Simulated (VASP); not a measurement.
OSZICAR of a VASP run on Pt₃₃S₆₃:

### OSZICAR
```
...
RMM:   7    -0.488495033939E+03    0.64619E-02   -0.13281E-02  1763   0.157E-01    0.343E-01
RMM:   8    -0.488493008994E+03    0.20249E-02   -0.35329E-02  1877   0.174E-01    0.126E-01
RMM:   9    -0.488492557939E+03    0.45105E-03   -0.38173E-03  1704   0.854E-02    0.747E-02
RMM:  10    -0.488492617024E+03   -0.59085E-04   -0.64194E-04  1923   0.358E-02    0.406E-02
RMM:  11    -0.488492624663E+03   -0.76383E-05   -0.15294E-04  1692   0.160E-02    0.458E-02
RMM:  12    -0.488492621889E+03    0.27739E-05   -0.28358E-05  1129   0.694E-03
   3 F= -.48849262E+03 E0= -.48847230E+03  d E =-.102028E+02  mag=     1.0000
       N       E                     dE             d eps       ncg     rms          rms(c)
DAV:   1    -0.488033486558E+03    0.45914E+00   -0.53976E+02  1720   0.253E+01    0.118E+01
RMM:   2    -0.488982009678E+03   -0.94852E+00   -0.10953E+01  1704   0.507E+00    0.386E+00
RMM:   3    -0.489180802881E+03   -0.19879E+00   -0.23004E+00  1811   0.218E+00    0.322E+00
RMM:   4    -0.489193580131E+03   -0.12777E-01   -0.46461E-01  1809   0.957E-01    0.264E+00
RMM:   5    -0.489174762168E+03    0.18818E-01   -0.20447E-01  1705   0.602E-01    0.615E-01
RMM:   6    -0.489179233501E+03   -0.44713E-02   -0.42367E-02  1781   0.294E-01    0.458E-01
RMM:   7    -0.489176747064E+03    0.24864E-02   -0.81158E-03  1847   0.121E-01    0.278E-01
RMM:   8    -0.489175385859E+03    0.13612E-02   -0.12988E-02  1754   0.117E-01    0.800E-02
RMM:   9    -0.489175429898E+03   -0.44039E-04   -0.13847E-03  1734   0.565E-02    0.476E-02
RMM:  10    -0.489175462544E+03   -0.32645E-04   -0.40542E-04  1931   0.252E-02    0.309E-02
RMM:  11    -0.489175466004E+03   -0.34599E-05   -0.56703E-05  1325   0.913E-03
   4 F= -.48917547E+03 E0= -.48915441E+03  d E =-.682844E+00  mag=     1.0000
       N       E                     dE             d eps       ncg     rms          rms(c)
DAV:   1    -0.489228884619E+03   -0.53422E-01   -0.45128E+01  1712   0.726E+00    0.315E+00
RMM:   2    -0.489302493636E+03   -0.73609E-01   -0.86949E-01  1704   0.144E+00    0.113E+00
RMM:   3    -0.489317906479E+03   -0.15413E-01   -0.17905E-01  1794   0.623E-01    0.816E-01
RMM:   4    -0.489318449417E+03   -0.54294E-03   -0.36556E-02  1792   0.274E-01    0.690E-01
RMM:   5    -0.489316998477E+03    0.14509E-02   -0.14068E-02  1706   0.165E-01    0.132E-01
RMM:   6    -0.489317157956E+03   -0.15948E-03   -0.26888E-03  1806   0.738E-02    0.855E-02
RMM:   7    -0.489317085020E+03    0.72936E-04   -0.64248E-04  1840   0.317E-02    0.510E-02
RMM:   8    -0.489317079020E+03    0.59997E-05   -0.48678E-04  1712   0.236E-02    0.266E-02
RMM:   9    -0.489317073594E+03    0.54263E-05   -0.68623E-05  1468   0.120E-02
   5 F= -.48931707E+03 E0= -.48929611E+03  d E =-.824452E+00  mag=     1.0000
       N       E                     dE             d eps       ncg     rms          rms(c)
DAV:   1    -0.489332638347E+03   -0.15559E-01   -0.88969E+00  1728   0.319E+00    0.133E+00
RMM:   2    -0.489348049001E+03   -0.15411E-01   -0.18636E-01  1704   0.656E-01    0.539E-01
RMM:   3    -0.489351437894E+03   -0.33889E-02   -0.38506E-02  1788   0.286E-01    0.406E-01
RMM:   4    -0.489351779074E+03   -0.34118E-03   -0.81117E-03  1862   0.123E-01    0.333E-01
RMM:   5    -0.489351488905E+03    0.29017E-03   -0.43130E-03  1715   0.807E-02    0.713E-02
RMM:   6    -0.489351488386E+03    0.51878E-06   -0.57511E-04  1751   0.376E-02    0.554E-02
RMM:   7    -0.489351426973E+03    0.61414E-04   -0.13510E-04  1621   0.161E-02    0.334E-02
RMM:   8    -0.489351406652E+03    0.20321E-04   -0.22025E-04  1710   0.150E-02    0.123E-02
RMM:   9    -0.489351407678E+03   -0.10258E-05   -0.23764E-05  1079   0.721E-03
   6 F= -.48935141E+03 E0= -.48933090E+03  d E =-.343341E-01  mag=     1.0000
       N       E                     dE             d eps       ncg     rms          rms(c)
DAV:   1    -0.489351836976E+03   -0.43032E-03   -0.40222E-01  1744   0.681E-01    0.289E-01
RMM:   2    -0.489352530374E+03   -0.69340E-03   -0.84229E-03  1704   0.139E-01    0.113E-01
RMM:   3    -0.489352685090E+03   -0.15472E-03   -0.17694E-03  1798   0.609E-02    0.869E-02
RMM:   4    -0.489352696444E+03   -0.11355E-04   -0.34027E-04  1773   0.259E-02    0.712E-02
RMM:   5    -0.489352684270E+03    0.12175E-04   -0.19672E-04  1674   0.173E-02    0.148E-02
RMM:   6    -0.489352683308E+03    0.96183E-06   -0.25575E-05  1105   0.796E-03
   7 F= -.48935268E+03 E0= -.48933232E+03  d E =-.356097E-01  mag=     1.0000
       N       E                     dE             d eps       ncg     rms          rms(c)
DAV:   1    -0.489355328784E+03   -0.26445E-02   -0.15304E+00  1712   0.137E+00    0.650E-01
RMM:   2    -0.489358525765E+03   -0.31970E-02   -0.37404E-02  1704   0.290E-01    0.232E-01
RMM:   3    -0.489359204695E+03   -0.67893E-03   -0.75017E-03  1796   0.125E-01    0.185E-01
RMM:   4    -0.489359267534E+03   -0.62839E-04   -0.14682E-03  1877   0.534E-02    0.143E-01
RMM:   5    -0.489359182773E+03    0.84761E-04   -0.59867E-04  1703   0.314E-02    0.339E-02
RMM:   6    -0.489359202634E+03   -0.19861E-04   -0.14648E-04  1641   0.173E-02    0.280E-02
RMM:   7    -0.489359190090E+03    0.12544E-04   -0.22963E-05  1077   0.720E-03    0.166E-02
RMM:   8    -0.489359184564E+03    0.55256E-05   -0.29327E-05  1112   0.590E-03
   8 F= -.48935918E+03 E0= -.48933931E+03  d E =-.650126E-02  mag=     1.0000
       N       E                     dE             d eps       ncg     rms          rms(c)
DAV:   1    -0.489359160910E+03    0.29180E-04   -0.36661E-01  1736   0.675E-01    0.317E-01
RMM:   2    -0.489359927309E+03   -0.76640E-03   -0.89148E-03  1704   0.141E-01    0.115E-01
RMM:   3    -0.489360086216E+03   -0.15891E-03   -0.17770E-03  1796   0.610E-02    0.910E-02
RMM:   4    -0.489360099873E+03   -0.13657E-04   -0.34783E-04  1824   0.260E-02    0.695E-02
RMM:   5    -0.489360079803E+03    0.20070E-04   -0.14399E-04  1620   0.153E-02    0.167E-02
RMM:   6    -0.489360084072E+03   -0.42691E-05   -0.33175E-05  1183   0.831E-03
   9 F= -.48936008E+03 E0= -.48934048E+03  d E =-.740076E-02  mag=     1.0000
       N       E                     dE             d eps       ncg     rms          rms(c)
DAV:   1    -0.489361064122E+03   -0.98432E-03   -0.10660E+00  1708   0.108E+00    0.378E-01
RMM:   2    -0.489362679247E+03   -0.16151E-02   -0.18558E-02  1704   0.209E-01    0.170E-01
RMM:   3    -0.489363033076E+03   -0.35383E-03   -0.40152E-03  1799   0.894E-02    0.124E-01
RMM:   4    -0.489363049255E+03   -0.16178E-04   -0.67652E-04  1869   0.366E-02    0.979E-02
RMM:   5    -0.489362997123E+03    0.52132E-04   -0.33498E-04  1696   0.228E-02    0.303E-02
RMM:   6    -0.489363013804E+03   -0.16681E-04   -0.10013E-04  1511   0.136E-02    0.210E-02
RMM:   7    -0.489363006211E+03    0.75926E-05   -0.12500E-05  1016   0.545E-03
  10 F= -.48936301E+03 E0= -.48934394E+03  d E =-.292214E-02  mag=     1.0000
       N       E                     dE             d eps       ncg     rms          rms(c)
DAV:   1    -0.489361374992E+03    0.16388E-02   -0.16232E+00  1708   0.133E+00    0.470E-01
RMM:   2    -0.489363859103E+03   -0.24841E-02   -0.28299E-02  1704   0.259E-01    0.216E-01
RMM:   3    -0.489364389466E+03   -0.53036E-03   -0.60719E-03  1797   0.110E-01    0.155E-01
RMM:   4    -0.489364408339E+03   -0.18873E-04   -0.10011E-03  1866   0.452E-02    0.122E-01
RMM:   5    -0.489364327144E+03    0.81195E-04   -0.50521E-04  1706   0.282E-02    0.379E-02
RMM:   6    -0.489364352018E+03   -0.24874E-04   -0.15403E-04  1623   0.169E-02    0.254E-02
RMM:   7    -0.489364341180E+03    0.10838E-04   -0.18860E-05  1041   0.676E-03    0.165E-02
RMM:   8    -0.489364334921E+03    0.62586E-05   -0.41832E-05  1235   0.675E-03
  11 F= -.48936433E+03 E0= -.48934603E+03  d E =-.425085E-02  mag=     1.0000
       N       E                     dE             d eps       ncg     rms          rms(c)
DAV:   1    -0.489363241414E+03    0.10998E-02   -0.16848E+00  1708   0.137E+00    0.422E-01
RMM:   2    -0.489365563651E+03   -0.23222E-02   -0.26291E-02  1704   0.254E-01    0.185E-01
RMM:   3    -0.489366013199E+03   -0.44955E-03   -0.55513E-03  1774   0.108E-01    0.142E-01
RMM:   4    -0.489366043733E+03   -0.30534E-04   -0.11410E-03  1865   0.462E-02    0.117E-01
RMM:   5    -0.489365979739E+03    0.63993E-04   -0.59197E-04  1716   0.298E-02    0.323E-02
RMM:   6    -0.489365998630E+03   -0.18891E-04   -0.11348E-04  1598   0.155E-02    0.265E-02
RMM:   7    -0.489365984704E+03    0.13927E-04   -0.20439E-05  1057   0.644E-03    0.152E-02
RMM:   8    -0.489365980098E+03    0.46057E-05   -0.39196E-05  1183   0.643E-03
  12 F= -.48936598E+03 E0= -.48934824E+03  d E =-.164518E-02  mag=     1.0000
       N       E                     dE             d eps       ncg     rms          rms(c)
DAV:   1    -0.489365985245E+03   -0.54141E-06   -0.13929E-03  1784   0.390E-02    0.126E-02
RMM:   2    -0.489365987463E+03   -0.22181E-05   -0.22472E-05  1032   0.746E-03    0.542E-03
RMM:   3    -0.489365987797E+03   -0.33392E-06   -0.40595E-06   888   0.299E-03    0.399E-03
RMM:   4    -0.489365987825E+03   -0.27838E-07   -0.84050E-07   502   0.138E-03
  13 F= -.48936599E+03 E0= -.48934826E+03  d E =-.165290E-02  mag=     1.0000
       N       E                     dE             d eps       ncg     rms          rms(c)
DAV:   1    -0.489366201014E+03   -0.21322E-03   -0.22274E-01  1708   0.549E-01    0.239E-01
RMM:   2    -0.489366689645E+03   -0.48863E-03   -0.55558E-03  1704   0.116E-01    0.514E-02
RMM:   3    -0.489366803041E+03   -0.11340E-03   -0.11548E-03  1820   0.504E-02    0.630E-02
RMM:   4    -0.489366809763E+03   -0.67218E-05   -0.19182E-04  1768   0.203E-02    0.500E-02
RMM:   5    -0.489366802327E+03    0.74356E-05   -0.75236E-05  1517   0.119E-02
  14 F= -.48936680E+03 E0= -.48934912E+03  d E =-.814502E-03  mag=     1.0000
```

Which electronic solver shows in the log?

Both blocked Davidson (DAV) and RMM-DIIS (RMM) show: each ionic step opens with Davidson and goes on with RMM-DIIS. The INCAR had ALGO = Fast.

How was spin treated?

Collinear spin (ISPIN = 2): the summary line carries one mag value, 1.00 μB in the cell.

Can the final energy be trusted as converged?

The run converged. It stopped with EDIFF = 1E-5, NELM = 100, NSW = 60 and EDIFFG = -0.03 after 14 ionic steps (PBE GGA, plane waves, VASP's PBE PAW potentials (set 64)). The cell is charged, with a uniform compensating background. The supercell is sampled at Γ alone, which is coarse: total energies, pressure and levels can be off, energies of defects by several tenths of an eV. The run has a spin-polarised start.

The cell is a supercell of layered PtS₂ (P-3m1) with a defect: Pt_S (Pt on a S site), charge -1. The total moment is imposed (NUPDOWN), so this need not be the lowest spin state. The unpaired electron is spread over the host, with only 0.016 μB on the added Pt, so the energy is not that of a −1 state localised on the defect.
